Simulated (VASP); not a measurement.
# ZnH12Cl2O6 in VASP: notebook

Runs on ZnH12Cl2O6. Level: PBE+D3(BJ). Tasks: molecular dynamics, single point.

Everything below comes from runs of VASP 6.6.1. Logs are shortened: lines on timing, memory, paths and dates and some standing lists are left out, and cuts for length are marked.

## 1. The cell of the first run

The cell holds a disordered packing, 21 atoms: a = 6.266 Å, b = 6.266 Å, c = 6.266 Å, α = 90.00°, β = 90.00°, γ = 90.00°.

## 2. Molecular dynamics, PBE+D3(BJ)

Input file INCAR:

```
PREC = Normal ; ENCUT = 440
EDIFF = 1E-5 ; ISMEAR = -1
SIGMA = 0.02 ; LREAL = F
LASPH = T ; NELM = 120
ALGO = Normal ; ISIF = 2
LWAVE = F ; LCHARG = F
GGA = PE ; IVDW = 12
NBANDS = 53 ; IBRION = 0
NSW = 40 ; POTIM = 0.5
TEBEG = 400.0 ; TEEND = 400.0
ISYM = 0 ; NELMIN = 4
RANDOM_SEED = 551963 0 0 ; MDALGO = 3
LANGEVIN_GAMMA = 20 20 20 20 ; GGA_COMPAT = F
MAXMIX = 40
```

Input file KPOINTS:

```
Automatic mesh
0
Gamma
  1 1 1
```

Input file POSCAR:

```
ZnH12Cl2O6
1.0
    6.2658270000      0.0000000000      0.0000000000
    0.0000000000      6.2658270000      0.0000000000
    0.0000000000      0.0000000000      6.2658270000
O H Zn Cl
6 12 1 2
Direct
    0.7679942400      0.8161320000      0.2279752900
    0.3116859300      0.0983923200      0.2909385000
    0.6858059100      0.1501539100      0.9765895700
    0.3724482100      0.5157679600      0.0930726800
    0.1221400000      0.0748569800      0.8657806500
    0.1255651200      0.6908477600      0.4859190500
    0.7695150700      0.9265734700      0.1126561400
    0.6819430600      0.6975427400      0.1738697100
    0.3283447600      0.2487691400      0.2498479500
    0.2437858800      0.0350633100      0.1643906200
    0.6006873700      0.2626864500      1.0414188100
    0.5920534900      0.0720582500      0.8775415000
    0.2541028000      0.5900844300      0.1692307300
    0.3698216900      0.5706551800     -0.0546964700
    0.1253572200     -0.0175227800      0.7401291300
   -0.0204622100      0.1399513000      0.8622300400
    0.1269280000      0.5552195600      0.5632073900
   -0.0216383800      0.6970382400      0.4327454000
    0.5881358100      0.0016357700      0.4418237800
    0.5532267500      0.7759629500      0.7112191500
    0.7606984900      0.3095425900      0.4662883700
```

Potentials or basis: VASP PAW PBE potentials, release 64 (O, H, Zn, Cl).

The run is started by

```bash
$ cat potpaw_PBE.64/O/POTCAR potpaw_PBE.64/H/POTCAR potpaw_PBE.64/Zn/POTCAR potpaw_PBE.64/Cl/POTCAR > POTCAR
$ mpirun -np 1 vasp_gam > vasp.out
```

OUTCAR:

```text
PREC = Normal
   ENCUT = 440
   EDIFF = 1E-5
   ISMEAR = -1
   LREAL = F
   LASPH = T
   NELM = 120
   ISIF = 2
   GGA = PE
   IVDW = 12
   IBRION = 0
   NSW = 40
   POTIM = 0.5
   TEBEG = 400.0
   ISYM = 0
   NELMIN = 4
 IVDW          = 12

 ion  position               nearest neighbor table
   1  0.768  0.816  0.228-   8 0.98   7 1.00  19 2.10
   2  0.312  0.098  0.291-   9 0.98  10 0.98  19 2.06
   3  0.686  0.150  0.977-  11 0.97  12 0.98
   4  0.372  0.516  0.093-  14 0.99  13 1.00
   5  0.122  0.075  0.866-  15 0.98  16 0.98
   6  0.126  0.691  0.486-  17 0.98  18 0.98
   7  0.770  0.927  0.113-   1 1.00
   8  0.682  0.698  0.174-   1 0.98
   9  0.328  0.249  0.250-   2 0.98
  10  0.244  0.035  0.164-   2 0.98
  11  0.601  0.263  0.041-   3 0.97
  12  0.592  0.072  0.878-   3 0.98
  13  0.254  0.590  0.169-   4 1.00
  14  0.370  0.571  0.945-   4 0.99
  15  0.125  0.982  0.740-   5 0.98
  16  0.980  0.140  0.862-   5 0.98
  17  0.127  0.555  0.563-   6 0.98
  18  0.978  0.697  0.433-   6 0.98
  19  0.588  0.002  0.442-   2 2.06   1 2.10  20 2.21  21 2.22
  20  0.553  0.776  0.711-  19 2.21
  21  0.761  0.310  0.466-  19 2.22

IMPORTANT INFORMATION: All symmetrisations will be switched off!
NOSYMM: (Re-)initialisation of all symmetry stuff for point group C_1.

----------------------------------------------------------------------------------------

                                     Primitive cell

  volume of cell :     246.0001

  direct lattice vectors                    reciprocal lattice vectors
     6.265827000  0.000000000  0.000000000     0.159595852  0.000000000  0.000000000
     0.000000000  6.265827000  0.000000000     0.000000000  0.159595852  0.000000000
     0.000000000  0.000000000  6.265827000     0.000000000  0.000000000  0.159595852

  length of vectors
     6.265827000  6.265827000  6.265827000     0.159595852  0.159595852  0.159595852

  position of ions in fractional coordinates (direct lattice)
     0.767994240  0.816132000  0.227975290
     0.311685930  0.098392320  0.290938500
     0.685805910  0.150153910  0.976589570
     0.372448210  0.515767960  0.093072680
     0.122140000  0.074856980  0.865780650
     0.125565120  0.690847760  0.485919050
[... 13 lines left out ...]
     0.553226750  0.775962950  0.711219150
     0.760698490  0.309542590  0.466288370

  ion indices of the primitive-cell ions
   primitive index   ion index
                 1           1
                 2           2
                 3           3
                 4           4
                 5           5
                 6           6
[... 13 lines left out ...]
                20          20
                21          21

----------------------------------------------------------------------------------------

 KPOINTS: Automatic mesh

Automatic generation of k-mesh.
 Grid dimensions read from file:
 generate k-points for:    1    1    1

 Generating k-lattice:

  Cartesian coordinates                     Fractional coordinates (reciprocal lattice)
     0.159595852  0.000000000  0.000000000     1.000000000  0.000000000  0.000000000
     0.000000000  0.159595852  0.000000000     0.000000000  1.000000000  0.000000000
     0.000000000  0.000000000  0.159595852     0.000000000  0.000000000  1.000000000

  Length of vectors
     0.159595852  0.159595852  0.159595852

  Shift w.r.t. Gamma in fractional coordinates (k-lattice)
     0.000000000  0.000000000  0.000000000

 Subroutine IBZKPT returns following result:
 ===========================================

 Found      1 irreducible k-points:

 Following reciprocal coordinates:
            Coordinates               Weight
  0.000000  0.000000  0.000000      1.000000
   k-points           NKPTS =      1   k-points in BZ     NKDIM =      1   number of bands    NBANDS=     53
   number of dos      NEDOS =    301   number of ions     NIONS =     21
   total plane-waves  NPLWV =  32768
   dimension x,y,z NGX =    32 NGY =   32 NGZ =   32
   dimension x,y,z NGXF=    64 NGYF=   64 NGZF=   64
   ions per type =               6  12   1   2
   NGX,Y,Z   is equivalent  to a cutoff of   8.49,  8.49,  8.49 a.u.
   NGXF,Y,Z  is equivalent  to a cutoff of  16.98, 16.98, 16.98 a.u.
 SYSTEM =  unknown system
   PREC   = normal    normal or accurate (medium, high low for compatibility)
   ISTART =      0    job   : 0-new  1-cont  2-samecut
   ICHARG =      2    charge: 1-file 2-atom 10-const
   ISPIN  =      1    spin polarized calculation?
   LNONCOLLINEAR =      F non collinear calculations
   LSORBIT =      F    spin-orbit coupling
   LASPH  =      T    aspherical Exc in radial PAW
   ENCUT  =  440.0 eV  32.34 Ry    5.69 a.u.  10.72 10.72 10.72*2*pi/ulx,y,z
   NELM   =    120;   NELMIN=  4; NELMDL= -5     # of ELM steps
   EDIFF  = 0.1E-04   stopping-criterion for ELM
   LREAL  =      F    real-space projection
   EDIFFG = 0.1E-03   stopping-criterion for IOM
   NSW    =     40    number of steps for IOM
   IBRION =      0    ionic relax: 0-MD 1-quasi-New 2-CG
   NFREE  =      0    steps in history (QN), initial steepest desc. (CG)
   ISIF   =      2    stress and relaxation
   ISYM   =      0    0-nonsym 1-usesym 2-fastsym
   POTIM  = 0.5000    time-step for ionic-motion
   TEBEG  =  400.0;   TEEND  = 400.0 temperature during run
   PSTRESS=    0.0 pullay stress
   NELECT =      74.0000    total number of electrons
   NUPDOWN=      -1.0000    fix difference up-down
   EMIN   =  10.00;   EMAX   =-10.00  energy-range for DOS
   EFERMI =   0.00;   METHOD = LEGACY
   ISMEAR =    -1;   SIGMA  =   0.02  broadening in eV -4-tet -1-fermi 0-gaus
   EFERMI_NEDOS =   21; number of points for ismear=-14 and -15
   IALGO  =     38    algorithm
   IMIX   =      4    mixing-type and parameters
     AMIX     =   0.40;   BMIX     =  1.00
     AMIX_MAG =   1.60;   BMIX_MAG =  1.00
  volume/ion in A,a.u.               =      11.71        79.05
  Fermi-wavevector in a.u.,A,eV,Ry     =   1.096917  2.072872 16.370889  1.203226
  Thomas-Fermi vector in A             =   2.233267
   LORBIT       =      0    0 simple, 1 ext, 2 COOP (PROOUT), +10 PAW based schemes
   GGA     = PE    functional components
   LHFCALC =     F    Hartree Fock is set to
   AEXX    =    0.0000 exact exchange contribution
   IVDW    =    12    specifies the selected vdW correction
   LEPSILON=     F    determine dielectric tensor
   LRPA    =     F    only Hartree local field effects (RPA)
 molecular dynamics for ions
 non-spin polarized calculation
  energy-cutoff  :      440.00
  volume of cell :      246.00
 maximum number of plane-waves:      2569
   NGX = 21   NGY = 21   NGZ = 21

--------------------------------------- Ionic step        1  -------------------------------------------

 number of electron      74.0000055 magnetization

 Free energy of the ion-electron system (eV)
  ---------------------------------------------------
  ext. energy  EPLUGINS =         0.00000000
  ---------------------------------------------------
  free energy    TOTEN  =       -95.31620531 eV

  energy without entropy =      -95.31620531  energy(sigma->0) =      -95.31620531

------------------------ aborting loop because EDIFF is reached ----------------------------------------

 Edisp (eV)   -1.19601

 E8    (eV) :    -0.3164

  FORCE on cell =-STRESS in cart. coord.  units (eV):
  Direction    XX          YY          ZZ          XY          YZ          ZX
  --------------------------------------------------------------------------------------
  -------------------------------------------------------------------------------------
  Total      -1.95480    -2.47258    -0.69398     0.40393     0.56632     0.13858
  in kB     -12.73142   -16.10371    -4.51981     2.63078     3.68841     0.90257
  external pressure =      -11.12 kB  Pullay stress =        0.00 kB
[... 180 lines left out ...]
  ENERGY OF THE ELECTRON-ION-THERMOSTAT SYSTEM (eV)
  ---------------------------------------------------
% ion-electron   TOTEN  =       -96.388569  see above
  kinetic energy EKIN   =         0.977652
  kin. lattice  EKIN_LAT=         0.000000  (temperature  360.16 K)
  nose potential ES     =         0.000000
  nose kinetic   EPS    =         0.000000
  ---------------------------------------------------
  total energy   ETOTAL =       -95.410918 eV

[... ionic steps 4 to 37 ...]

--------------------------------------- Ionic step       38  -------------------------------------------

 number of electron      74.0000082 magnetization

------------------------ aborting loop because EDIFF is reached ----------------------------------------

 Edisp (eV)   -1.19356

 E8    (eV) :    -0.3155
[... 119 lines left out ...]
  ENERGY OF THE ELECTRON-ION-THERMOSTAT SYSTEM (eV)
  ---------------------------------------------------
% ion-electron   TOTEN  =       -96.090959  see above
  kinetic energy EKIN   =         0.913513
  kin. lattice  EKIN_LAT=         0.000000  (temperature  336.53 K)
  nose potential ES     =         0.000000
  nose kinetic   EPS    =         0.000000
  ---------------------------------------------------
  total energy   ETOTAL =       -95.177446 eV

--------------------------------------- Ionic step       40  -------------------------------------------

 number of electron      74.0000060 magnetization

 Free energy of the ion-electron system (eV)
  ---------------------------------------------------
  ext. energy  EPLUGINS =         0.00000000
  ---------------------------------------------------
  free energy    TOTEN  =       -94.85530687 eV

  energy without entropy =      -94.85530687  energy(sigma->0) =      -94.85530687

 E-fermi :  -1.8748     XC(G=0):  -7.4369

 val. band max:       -2.3724711018   @ k =   0.0000   0.0000   0.0000
 cond. band min:       1.6426018823   @ k =   0.0000   0.0000   0.0000
 fundamental gap:      4.0150729841
 Fermi energy:        -1.8748102644

 k-point     1 :       0.0000    0.0000    0.0000
  band No.  band energies     occupation
      1     -22.4974      2.00000
      2     -22.0534      2.00000
      3     -21.5857      2.00000
      4     -21.5500      2.00000
      5     -20.9455      2.00000
      6     -20.6246      2.00000
[... 41 lines left out ...]
     48       7.4546      0.00000
     49       7.5828      0.00000
 [bands above 49 left out]

------------------------ aborting loop because EDIFF is reached ----------------------------------------

 Edisp (eV)   -1.19348

 E8    (eV) :    -0.3155

  FORCE on cell =-STRESS in cart. coord.  units (eV):
  Direction    XX          YY          ZZ          XY          YZ          ZX
  --------------------------------------------------------------------------------------
  -------------------------------------------------------------------------------------
  Total      -0.44177     2.17858     0.33166     1.35829    -0.16308    -1.17179
  in kB      -2.87721    14.18892     2.16005     8.84640    -1.06210    -7.63180
  external pressure =        4.49 kB  Pullay stress =        0.00 kB
[... 42 lines left out ...]
  ENERGY OF THE ELECTRON-ION-THERMOSTAT SYSTEM (eV)
  ---------------------------------------------------
% ion-electron   TOTEN  =       -96.048783  see above
  kinetic energy EKIN   =         0.825176
  kin. lattice  EKIN_LAT=         0.000000  (temperature  303.99 K)
  nose potential ES     =         0.000000
  nose kinetic   EPS    =         0.000000
  ---------------------------------------------------
  total energy   ETOTAL =       -95.223608 eV
```

Wall time 6 min (1 thread of Intel Xeon 8481C, shared host); peak memory 0.22 GiB.

Results:

* Dispersion energy per atom: -0.057 eV

Step by step:
| step | potential energy change (eV) | largest force (eV/Å) | pressure (GPa) | volume (Å³) | temperature (K) |
| --- | --- | --- | --- | --- | --- |
| 1 | 0.0000 | 0.6662 | -1.11 | 246.00 | 400 |
| 2 | 0.0331 | 1.1619 | -0.70 | 246.00 | 386 |
| 3 | 0.1236 | 2.1986 | -0.30 | 246.00 | 360 |
| 4 | 0.2440 | 3.2025 | 0.00 | 246.00 | 324 |
| 5 | 0.3393 | 3.6801 | 0.21 | 246.00 | 294 |
| 6 | 0.3747 | 3.6179 | 0.15 | 246.00 | 288 |
| 7 | 0.3441 | 3.0495 | -0.13 | 246.00 | 298 |
| 8 | 0.2705 | 2.3263 | -0.57 | 246.00 | 327 |
| 9 | 0.2036 | 1.8429 | -1.10 | 246.00 | 356 |
| 10 | 0.1755 | 1.5053 | -1.55 | 246.00 | 364 |
| 11 | 0.1930 | 1.3867 | -1.88 | 246.00 | 354 |
| 12 | 0.2407 | 1.6084 | -2.00 | 246.00 | 332 |
| 13 | 0.3034 | 1.8954 | -1.99 | 246.00 | 317 |
| 14 | 0.3654 | 2.4648 | -1.82 | 246.00 | 309 |
| 15 | 0.4051 | 3.0226 | -1.56 | 246.00 | 297 |
| 16 | 0.3971 | 2.9962 | -1.35 | 246.00 | 302 |
| 17 | 0.3451 | 2.4457 | -1.16 | 246.00 | 325 |
| 18 | 0.2873 | 1.6465 | -0.96 | 246.00 | 340 |
| 19 | 0.2483 | 1.7283 | -0.68 | 246.00 | 344 |
| 20 | 0.2460 | 1.9670 | -0.38 | 246.00 | 349 |
| 21 | 0.2809 | 1.9574 | -0.01 | 246.00 | 344 |
| 22 | 0.3517 | 2.3110 | 0.38 | 246.00 | 314 |
| 23 | 0.4223 | 2.8211 | 0.63 | 246.00 | 291 |
| 24 | 0.4689 | 3.0410 | 0.77 | 246.00 | 297 |
| 25 | 0.4723 | 2.9502 | 0.63 | 246.00 | 307 |
| 26 | 0.4428 | 2.5720 | 0.35 | 246.00 | 317 |
| 27 | 0.4019 | 1.9459 | -0.07 | 246.00 | 324 |
| 28 | 0.3762 | 1.3523 | -0.49 | 246.00 | 329 |
| 29 | 0.3826 | 1.2424 | -0.82 | 246.00 | 325 |
| 30 | 0.4237 | 1.4974 | -0.97 | 246.00 | 316 |
| 31 | 0.4898 | 2.0281 | -1.13 | 246.00 | 295 |
| 32 | 0.5544 | 2.7358 | -1.16 | 246.00 | 260 |
| 33 | 0.5823 | 3.0320 | -1.19 | 246.00 | 262 |
| 34 | 0.5675 | 2.8120 | -1.16 | 246.00 | 291 |
| 35 | 0.5156 | 2.2107 | -1.09 | 246.00 | 321 |
| 36 | 0.4600 | 1.7298 | -0.97 | 246.00 | 337 |
| 37 | 0.4204 | 1.3102 | -0.69 | 246.00 | 352 |
| 38 | 0.4047 | 0.9467 | -0.35 | 246.00 | 357 |
| 39 | 0.4213 | 1.1471 | 0.10 | 246.00 | 337 |
| 40 | 0.4634 | 1.6360 | 0.45 | 246.00 | 304 |

Caveat: the k points lie up to 1.00 Å⁻¹ apart, too coarse for converged energies, forces and pressures; the cutoff is under 1.25 times the usual one of these potentials, so pressure, stress and relaxed cells hold a basis-set (Pulay) error.

## 3. Single point, PBE+D3(BJ)

Input file INCAR:

```
  PREC = Accurate
  ENCUT = 520
  EDIFF = 1E-6
  ISMEAR = -1
  SIGMA = 0.02
  LREAL = False
  LASPH = True
  NELM = 120
  ALGO = Normal
  ISIF = 2
  LWAVE = False
  LCHARG = False
  GGA = PE
  IVDW = 12
  NBANDS = 53
  GGA_COMPAT = False
```

Input file KPOINTS:

```
regular mesh
0
Gamma
  1 1 1
```

Input file POSCAR:

```
ZnH12Cl2O6
1.0
    6.2658270000      0.0000000000      0.0000000000
    0.0000000000      6.2658270000      0.0000000000
    0.0000000000      0.0000000000      6.2658270000
O H Zn Cl
6 12 1 2
Direct
    0.7699063507      0.8219505582      0.2254929796
    0.3443120916      0.1106637639      0.2469267026
    0.7282358737      0.1765449317      0.9943459977
    0.4126510355      0.5162127840      0.1089401287
    0.1548877746      0.0555553162      0.8453951889
    0.0988377113      0.6954708453      0.5029024900
    0.7842061391      0.9376256319      0.1223621399
    0.7049029601      0.6977690255      0.1481049509
    0.3976969042      0.2436230684      0.1872857326
    0.2918529350      0.0149381718      0.1342520309
    0.7045199301      0.3254638215      1.0005223572
    0.6210672590      0.1218035544      0.8946464689
    0.3503767340      0.6132470622      0.2157576326
    0.3990215497      0.6018678779     -0.0150179697
    0.1561166627     -0.0716904568      0.7646396876
    0.0052985823      0.0966512481      0.8543485162
    0.0599122829      0.5493448830      0.5415885245
    0.0141721117      0.7374605140      0.3784975232
    0.5731565841     -0.0050591885      0.4411548547
    0.5416364033      0.8010754207      0.7218999184
    0.7853552292      0.2783990046      0.4833360385
```

Potentials or basis: VASP PAW PBE potentials, release 64 (O, H, Zn, Cl).

The run is started by

```bash
$ cat potpaw_PBE.64/O/POTCAR potpaw_PBE.64/H/POTCAR potpaw_PBE.64/Zn/POTCAR potpaw_PBE.64/Cl/POTCAR > POTCAR
$ mpirun -np 1 vasp_gam > vasp.out
```

Wall time 34 s (1 thread of Intel Xeon (Emerald Rapids), shared host); peak memory 0.32 GiB.

It converged, with:

```yaml
Free_energy: -95.9925 eV
Pressure: 2.1 GPa
Largest_force: 2.035 eV/Å
Dispersion_energy_per_atom: -0.057 eV
```

Forces in eV/Å, atoms in the order of the input:
```
O   -0.386 -1.373 -0.141
O   -0.040 -1.265  1.110
O    0.062 -1.643 -0.558
O    0.169  0.202  1.507
O    0.064  1.075  1.332
O    0.777  0.107 -0.086
H    0.161  0.695 -0.521
H    0.257  0.730  0.602
H   -0.183  0.424 -0.571
H   -0.238  0.828 -0.484
H   -0.114  1.367  0.272
H    0.161 -0.056 -0.202
H   -0.050 -0.711  0.482
H   -0.088  0.517 -1.967
H    0.053 -1.438 -1.282
H   -0.235  0.279  0.032
H   -0.242  0.094 -0.335
H   -0.494 -0.216  0.332
Zn   0.298  0.618 -0.132
Cl   0.050 -0.526  0.515
Cl   0.018  0.292  0.096
```

Stress tensor (GPa, compression positive):
```
 0.94 -0.10 -0.12
-0.10  1.98 -0.59
-0.12 -0.59  3.47
```

Levels at points of the mesh, in eV from the Fermi level:
| k point | band 35 | band 36 | band 37 | band 38 | band 39 | band 40 |
| --- | --- | --- | --- | --- | --- | --- |
| (0.00, 0.00, 0.00) | -1.07 | -0.74 | -0.56 | 3.00 | 5.89 | 6.27 |

Caveat: the k points lie up to 1.00 Å⁻¹ apart, too coarse for converged energies, forces and pressures.

(Continued in part 2 of 2.)
